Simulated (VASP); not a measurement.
VASP runs on Ta2N share one base input (PBE GGA, plane waves, VASP's PBE PAW potentials (set 64)) and change the settings named in each case.

**INCAR**
```
# general
SYSTEM   =  Ta2N
PREC     =  Accurate
ENCUT    =  400
LREAL    =  .False.
LASPH    =  .True.

# electronic loop
EDIFF    =  1E-6
NELM     =  100
ALGO     =  Normal
LMAXMIX  =  6

# smearing
ISMEAR   =  0
SIGMA    =  0.1

# functional
GGA      =  PE

# ions
ISIF     =  2

# output
LWAVE    =  .False.
LCHARG   =  .False.
```

**KPOINTS**
```
Automatic mesh
0
gamma
8 8 1
0 0 0
```

POSCAR:
```
Ta2N
1
    3.1078790000     0.0000000000     0.0000000000
   -1.5539400000     2.6915030000     0.0000000000
    0.0000000000     0.0000000000    22.2205000000
Ta N
6 3
Direct
  0.6666670000   0.3333330000   0.2250170000
  0.3333330000   0.6666670000   0.3366620000
  0.6666670000   0.3333330000   0.4441750000
  0.3333330000   0.6666670000   0.5558200000
  0.6666670000   0.3333330000   0.6633380000
  0.3333330000   0.6666670000   0.7749830000
  0.0000000000   0.0000000000   0.2808400000
  0.0000000000   0.0000000000   0.4999980000
  0.0000000000   0.0000000000   0.7191600000
```

POTCAR, in this order: Ta_pv N (PBE.64 set). Program: vasp_std.

```csv
change,E(σ→0) (eV/atom),largest force (eV/Å),−TS (eV)
base run,-11.1192,0.561,-0.0194
GGA = PS,-11.7817,1.137,-0.0186
"GGA_COMPAT = .FALSE., LNONCOLLINEAR = .TRUE., LSORBIT = .TRUE., MAGMOM = 0.0 0.0 0.0 0.0 0.0 0.0 0.0 0.0 0.0 0.0 0.0 0.0 0.0 0.0 0.0 0.0 0.0 0.0 0.0 0.0 0.0 0.0 0.0 0.0 0.0 0.0 0.0, program vasp_ncl",-11.5843,0.562,-0.0200
KPOINTS 4×4×1 Γ-centred mesh,-11.0756,0.586,-0.0489
"LDAU = .TRUE., LDAUJ = 0 0, LDAUL = 2 -1, LDAUTYPE = 2, LDAUU = 7.0 0",-7.0832,1.504,-0.0176
```
U = 7 eV is far too large for the broad 5d bands of a metallic tantalum nitride; that row shows only what the setting does, not a sensible model. Energies of different potentials or functionals have different zeros.  The cell holds a wide vacuum, so values per volume refer to the whole cell.

The cell is a sheet with vacuum, built from a database entry that may be metastable or hypothetical.
